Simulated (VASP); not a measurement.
Output of a VASP run:

File OSZICAR:
```
...
       N       E                     dE             d eps       ncg     rms          rms(c)
DAV:   1    -0.120282731392E+03    0.24071E-02   -0.10785E+00  5733   0.688E+00    0.151E-01
DAV:   2    -0.120288643801E+03   -0.59124E-02   -0.42985E-02  4996   0.104E+00    0.364E-01
DAV:   3    -0.120286863522E+03    0.17803E-02   -0.11725E-02  6304   0.767E-01    0.162E-01
DAV:   4    -0.120286300208E+03    0.56331E-03   -0.22373E-03  6347   0.285E-01    0.807E-02
DAV:   5    -0.120286292447E+03    0.77607E-05   -0.45938E-04  5793   0.131E-01    0.695E-02
DAV:   6    -0.120286273461E+03    0.18987E-04   -0.38569E-04  5913   0.131E-01    0.427E-02
DAV:   7    -0.120286252903E+03    0.20558E-04   -0.16037E-04  5292   0.790E-02    0.216E-02
DAV:   8    -0.120286250569E+03    0.23333E-05   -0.26481E-05  3545   0.332E-02
   7 F= -.12028625E+03 E0= -.12028550E+03  d E =-.111078E-02
       N       E                     dE             d eps       ncg     rms          rms(c)
DAV:   1    -0.120271874403E+03    0.14378E-01   -0.47292E+00  5733   0.144E+01    0.320E-01
DAV:   2    -0.120298666292E+03   -0.26792E-01   -0.19049E-01  5010   0.221E+00    0.788E-01
DAV:   3    -0.120290010252E+03    0.86560E-02   -0.51938E-02  6320   0.162E+00    0.339E-01
DAV:   4    -0.120287570096E+03    0.24402E-02   -0.10132E-02  6259   0.597E-01    0.172E-01
DAV:   5    -0.120287520918E+03    0.49178E-04   -0.21413E-03  5807   0.282E-01    0.146E-01
DAV:   6    -0.120287437894E+03    0.83023E-04   -0.17466E-03  5926   0.279E-01    0.953E-02
DAV:   7    -0.120287332398E+03    0.10550E-03   -0.79374E-04  5898   0.171E-01    0.440E-02
DAV:   8    -0.120287323901E+03    0.84968E-05   -0.13261E-04  5185   0.697E-02    0.248E-02
DAV:   9    -0.120287317260E+03    0.66408E-05   -0.44699E-05  4425   0.430E-02
   8 F= -.12028732E+03 E0= -.12028666E+03  d E =-.217747E-02
       N       E                     dE             d eps       ncg     rms          rms(c)
DAV:   1    -0.120282820012E+03    0.45039E-02   -0.16990E+00  5780   0.861E+00    0.180E-01
DAV:   2    -0.120292793556E+03   -0.99735E-02   -0.67461E-02  5175   0.136E+00    0.505E-01
DAV:   3    -0.120289005122E+03    0.37884E-02   -0.18313E-02  6406   0.967E-01    0.192E-01
DAV:   4    -0.120288355266E+03    0.64986E-03   -0.29322E-03  6138   0.317E-01    0.106E-01
DAV:   5    -0.120288387728E+03   -0.32463E-04   -0.92696E-04  5804   0.187E-01    0.117E-01
DAV:   6    -0.120288268455E+03    0.11927E-03   -0.62335E-04  5961   0.170E-01    0.354E-02
DAV:   7    -0.120288264645E+03    0.38091E-05   -0.15356E-04  5766   0.728E-02    0.219E-02
DAV:   8    -0.120288261345E+03    0.33006E-05   -0.30517E-05  3700   0.369E-02
   9 F= -.12028826E+03 E0= -.12028760E+03  d E =-.944084E-03
       N       E                     dE             d eps       ncg     rms          rms(c)
DAV:   1    -0.120286767611E+03    0.14970E-02   -0.56328E-01  5785   0.496E+00    0.105E-01
DAV:   2    -0.120290109082E+03   -0.33415E-02   -0.22427E-02  5220   0.788E-01    0.295E-01
DAV:   3    -0.120288809934E+03    0.12991E-02   -0.62715E-03  6371   0.569E-01    0.111E-01
DAV:   4    -0.120288601383E+03    0.20855E-03   -0.97646E-04  6053   0.185E-01    0.614E-02
DAV:   5    -0.120288610846E+03   -0.94632E-05   -0.30796E-04  5801   0.108E-01    0.675E-02
DAV:   6    -0.120288574871E+03    0.35975E-04   -0.20573E-04  5932   0.982E-02    0.200E-02
DAV:   7    -0.120288574357E+03    0.51433E-06   -0.46072E-05  4427   0.424E-02
  10 F= -.12028857E+03 E0= -.12028791E+03  d E =-.125710E-02
```

OUTCAR:
```
------------------------ aborting loop because EDIFF is reached ----------------------------------------
  FORCE on cell =-STRESS in cart. coord.  units (eV):
  Direction    XX          YY          ZZ          XY          YZ          ZX
  --------------------------------------------------------------------------------------
  Total       -8.6491447     -3.5790852     -2.0407830      0.0000000      0.0000000      0.0000000
  in kB      -39.0898904    -16.1757092     -9.2233378      0.0000000      0.0000000      0.0000000
  external PRESSURE =     -21.4963125 kB  Pullay stress =       0.0000000 kB
  volume of cell :      354.50
      direct lattice vectors                 reciprocal lattice vectors
     4.401397194  0.000000000  0.000000000     0.227200581  0.000000000  0.000000000
     0.000000000  2.747386968  0.000000000     0.000000000  0.363982217  0.000000000
     0.000000000  0.000000000 29.316282416     0.000000000  0.000000000  0.034110737
 POSITION                                       TOTAL-FORCE (eV/Angst)
 -----------------------------------------------------------------------------------
      1.10035      1.37369      9.11417         0.000000     -0.000000      0.026778
      3.30105      0.00000      8.42316        -0.000000     -0.000000      0.018789
      1.10035      0.00000     11.45263         0.000000     -0.000000      0.014164
      3.30105      1.37369     10.67036        -0.000000     -0.000000     -0.008732
      1.10035      1.37369     13.84628        -0.000000     -0.000000      0.003040
      3.30105      0.00000     13.08627        -0.000000     -0.000000     -0.017071
      1.10035      0.00000     16.23001         0.000000     -0.000000      0.017071
      3.30105      1.37369     15.47000        -0.000000     -0.000000     -0.003040
      1.10035      1.37369     18.64592        -0.000000      0.000000      0.008732
      3.30105      0.00000     17.86366        -0.000000     -0.000000     -0.014164
      1.10035      0.00000     20.89312        -0.000000     -0.000000     -0.018789
      3.30105      1.37369     20.20212        -0.000000     -0.000000     -0.026778
 -----------------------------------------------------------------------------------
    total drift:                                0.000000      0.000000     -0.000000
  FREE ENERGIE OF THE ION-ELECTRON SYSTEM (eV)
  ---------------------------------------------------
  free  energy   TOTEN  =      -120.2885743566 eV

  energy  without entropy=     -120.2865902131  energy(sigma->0) =     -120.28791298

 reached required accuracy - stopping structural energy minimisation
```
(Selected blocks of OUTCAR.)

### POSCAR
```
Tc(100) slab
1
    4.4013971944     0.0000000000     0.0000000000
    0.0000000000     2.7473869675     0.0000000000
    0.0000000000     0.0000000000    29.3162824156
Tc
12
Direct
  0.2500000000   0.5000000000   0.3106270000
  0.7500000000   0.0000000000   0.2835740000
  0.2500000000   0.0000000000   0.3917870000
  0.7500000000   0.5000000000   0.3647330000
  0.2500000000   0.5000000000   0.4729470000
  0.7500000000   0.0000000000   0.4458930000
  0.2500000000   0.0000000000   0.5541070000
  0.7500000000   0.5000000000   0.5270530000
  0.2500000000   0.5000000000   0.6352670000
  0.7500000000   0.0000000000   0.6082130000
  0.2500000000   0.0000000000   0.7164260000
  0.7500000000   0.5000000000   0.6893730000
```

Question: Write an INCAR and KPOINTS that could have produced this output.

Answer: Several could match; the one computed here: the input of the run itself, PBE GGA, plane waves, VASP's PBE PAW potentials (set 64).

INCAR:
```
EDIFFG = -0.03
SIGMA = 0.1
LWAVE = .TRUE.
SYSTEM = Tc(100) slab
LCHARG = .FALSE.
PREC = Normal
ENCUT = 400   # plane-wave cut-off (eV)
GGA = PE
LREAL = .FALSE.   # projection in real space or not
ISIF = 2   # forces and stress, cell fixed
IDIPOL = 3
NSW = 50
ALGO = Normal   # blocked Davidson
LMAXMIX = 4   # l cut-off of mixed one-centre charges
ISMEAR = 1   # Methfessel-Paxton
NELM = 100   # most electronic steps
NELMIN = 4
LDIPOL = .TRUE.
LASPH = .TRUE.
IBRION = 2   # conjugate gradients
DIPOL = 0.5 0.5 0.5
EDIFF = 1E-5   # SCF stop (eV)
```

File KPOINTS:
```
Automatic mesh
0
Gamma
6 10 1
0 0 0
```

POTCAR, in this order: Tc_pv (PBE.64 set). Program: vasp_std.

The cell is a thin slab with vacuum, built from Tc (hcp): (100) face.
